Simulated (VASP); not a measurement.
A convergence study with VASP on CoO (space group no. 225 when undisturbed): a few settings are varied, all else stays as given below, so the limit is that of these other settings. One atom is moved off its site, so that forces are finite.

```
CELL_PARAMETERS angstrom
      4.23870     2.11935     2.11935
      2.11935     4.23870     2.11935
      2.11935     2.11935     4.23870
ATOMIC_POSITIONS crystal
  Co 0.00340 0.00340 0.00341
  Co 0.50000 0.50000 0.50000
  O  0.25000 0.25000 0.25000
  O  0.75000 0.75000 0.75000
```
Starting moments (μB, in the order of the record's atoms Co Co O O): 3.0 -3.0 0.0 0.0.

The numbers are results of PBE GGA, VASP's PBE PAW potentials (set 64) (plane waves; VASP 6.6.1), not measurements. The last row used: 400 eV cut-off, 10×10×10 Γ-centred mesh, Fermi-Dirac smearing of 0.020 eV, potentials Co O. SIGMA is the Fermi-Dirac width in eV, E is the energy extrapolated to zero smearing, and the moment is the cell's total, in which the two opposed Co moments cancel. At SIGMA = 1.0 and 0.5 the run had too few bands, so these rows mix the effect of smearing with that of missing bands. PBE without a Hubbard U leaves this cell with partly filled levels at the Fermi energy, as in a metal, while real CoO is an insulator. From SIGMA = 0.1 to 0.02 the forces on the two O atoms swap their order of size, so the last row may lie on a slightly different electronic state and isn't a sure limit for force and pressure.

```csv
setting,E (eV/atom),pressure (GPa),largest force (eV/Å),moment (μB),irreducible k-points
SIGMA = 1.0,-6.8204,1.47,0.394,0.000,116
SIGMA = 0.5,-6.6420,-5.35,0.432,-0.003,116
SIGMA = 0.2,-6.6183,-6.68,0.508,-0.001,116
SIGMA = 0.1,(withheld),(withheld),(withheld),0.001,116
SIGMA = 0.02,-6.6023,-6.91,0.524,0.021,116
```

Problem. Complete the blanks.

Solution. 
- SIGMA = 0.1, E (eV/atom): -6.6038
- SIGMA = 0.1, pressure (GPa): -7.21
- SIGMA = 0.1, largest force (eV/Å): 0.541

VASP warned of too few bands at SIGMA = 1.0; SIGMA = 0.5.

Left out are rungs that failed or repeat a setting and relaxations that didn't move; long series are thinned to 24 rows.

The structure is a typed CoO crystal (space group no. 225). The cell was not relaxed at this level, it is distorted from the ideal structure.
